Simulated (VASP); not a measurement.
OSZICAR of a VASP run on V₃Si (A15):

File OSZICAR:
```
       N       E                     dE             d eps       ncg     rms          rms(c)
DAV:   1     0.118080058300E+04    0.11808E+04   -0.45603E+04  2088   0.163E+03
DAV:   2    -0.537471401189E+02   -0.12345E+04   -0.12161E+04  2040   0.610E+02
DAV:   3    -0.133399471426E+03   -0.79652E+02   -0.77355E+02  2625   0.160E+02
DAV:   4    -0.135785266251E+03   -0.23858E+01   -0.23616E+01  2496   0.268E+01
DAV:   5    -0.135831724613E+03   -0.46458E-01   -0.46359E-01  2432   0.377E+00    0.633E+01
DAV:   6    -0.109793924078E+03    0.26038E+02   -0.10266E+02  2239   0.739E+01    0.751E+00
DAV:   7    -0.104505005154E+03    0.52889E+01   -0.56718E+00  2351   0.178E+01    0.543E+00
DAV:   8    -0.106918337438E+03   -0.24133E+01   -0.16589E+00  2238   0.739E+00    0.276E+00
DAV:   9    -0.106290080206E+03    0.62826E+00   -0.66231E-01  2174   0.559E+00    0.952E-01
DAV:  10    -0.106212954177E+03    0.77126E-01   -0.24008E-01  2209   0.345E+00    0.462E-01
DAV:  11    -0.106318665461E+03   -0.10571E+00   -0.34230E-02  2480   0.102E+00    0.302E-01
DAV:  12    -0.106314212289E+03    0.44532E-02   -0.82548E-02  2158   0.200E+00    0.155E-01
DAV:  13    -0.106327662481E+03   -0.13450E-01   -0.71198E-03  2256   0.576E-01    0.931E-02
DAV:  14    -0.106331409633E+03   -0.37472E-02   -0.10980E-03  2239   0.188E-01    0.503E-02
DAV:  15    -0.106333211056E+03   -0.18014E-02   -0.10481E-03  2215   0.211E-01    0.123E-02
DAV:  16    -0.106333274068E+03   -0.63012E-04   -0.15641E-04  2498   0.772E-02    0.198E-02
DAV:  17    -0.106333303126E+03   -0.29058E-04   -0.19271E-05  2260   0.278E-02    0.178E-02
DAV:  18    -0.106333292975E+03    0.10150E-04   -0.23452E-05  2194   0.307E-02    0.207E-03
DAV:  19    -0.106333292252E+03    0.72352E-06   -0.61115E-07  1350   0.572E-03
   1 F= -.10633329E+03 E0= -.10633069E+03  d E =-.106333E+03
       N       E                     dE             d eps       ncg     rms          rms(c)
DAV:   1    -0.109138612967E+03   -0.28053E+01   -0.65186E+01  2127   0.704E+01    0.178E+01
DAV:   2    -0.106423666744E+03    0.27149E+01   -0.23589E+01  2127   0.303E+01    0.404E+00
DAV:   3    -0.106341158906E+03    0.82508E-01   -0.64309E-01  2136   0.464E+00    0.166E+00
DAV:   4    -0.106297424254E+03    0.43735E-01   -0.36192E-01  2141   0.212E+00    0.629E-01
DAV:   5    -0.106313179735E+03   -0.15755E-01   -0.48298E-02  2320   0.119E+00    0.302E-01
DAV:   6    -0.106304379518E+03    0.88002E-02   -0.10361E-02  2177   0.632E-01    0.184E-01
DAV:   7    -0.106313093454E+03   -0.87139E-02   -0.10724E-02  2159   0.569E-01    0.109E-01
DAV:   8    -0.106312978459E+03    0.11499E-03   -0.63453E-04  2691   0.148E-01    0.795E-02
DAV:   9    -0.106313184477E+03   -0.20602E-03   -0.57019E-05  2284   0.408E-02    0.590E-02
DAV:  10    -0.106313360320E+03   -0.17584E-03   -0.17266E-04  2209   0.670E-02    0.178E-02
DAV:  11    -0.106313358511E+03    0.18088E-05   -0.67454E-06  1796   0.155E-02    0.127E-02
DAV:  12    -0.106313359086E+03   -0.57527E-06   -0.32512E-06  1566   0.137E-02
   2 F= -.10631336E+03 E0= -.10631168E+03  d E =0.199332E-01
       N       E                     dE             d eps       ncg     rms          rms(c)
DAV:   1    -0.107258705735E+03   -0.94535E+00   -0.20964E+01  2049   0.391E+01    0.108E+01
DAV:   2    -0.106375309580E+03    0.88340E+00   -0.61360E+00  2110   0.164E+01    0.225E+00
DAV:   3    -0.106365083129E+03    0.10226E-01   -0.11306E-01  2162   0.207E+00    0.117E+00
DAV:   4    -0.106349011409E+03    0.16072E-01   -0.10918E-01  2252   0.115E+00    0.281E-01
DAV:   5    -0.106356519735E+03   -0.75083E-02   -0.10548E-02  2264   0.515E-01    0.198E-01
DAV:   6    -0.106352763103E+03    0.37566E-02   -0.19753E-03  2287   0.272E-01    0.132E-01
DAV:   7    -0.106355792866E+03   -0.30298E-02   -0.61335E-03  2091   0.441E-01    0.101E-01
DAV:   8    -0.106356034054E+03   -0.24119E-03   -0.29322E-04  2550   0.114E-01    0.624E-02
DAV:   9    -0.106356162149E+03   -0.12809E-03   -0.23340E-05  2283   0.285E-02    0.423E-02
DAV:  10    -0.106356253990E+03   -0.91841E-04   -0.13550E-04  2153   0.561E-02    0.154E-02
DAV:  11    -0.106356254574E+03   -0.58405E-06   -0.72802E-06  1705   0.164E-02
   3 F= -.10635625E+03 E0= -.10635394E+03  d E =-.229623E-01
```

Which electronic solver shows in the log?

It is blocked Davidson (ALGO = Normal, or the opening steps of other solvers). The INCAR had ALGO = Normal.

How was spin treated?

Without spin polarisation: there is no mag entry.

Can the final energy be trusted as converged?

Only as far as the stopping thresholds go: the calculation finished and met them. That doesn't test the cutoff or k-mesh. The cell also changed while the plane-wave set stayed that of the starting cell, so the energy to use is that of a fresh run at the final cell. It stopped with EDIFF = 1E-6, NELM = 100, NSW = 60 and EDIFFG = -0.02 after 3 ionic steps (r2SCAN meta-GGA, plane waves, VASP's PBE PAW potentials (set 64)).

The compound is V3Si in the A15 structure. This run relaxes it. Symmetry was kept, so distortions that lower it aren't found. The start is the result of an earlier pass. The run is not spin-polarised, so no magnetic state was tried.
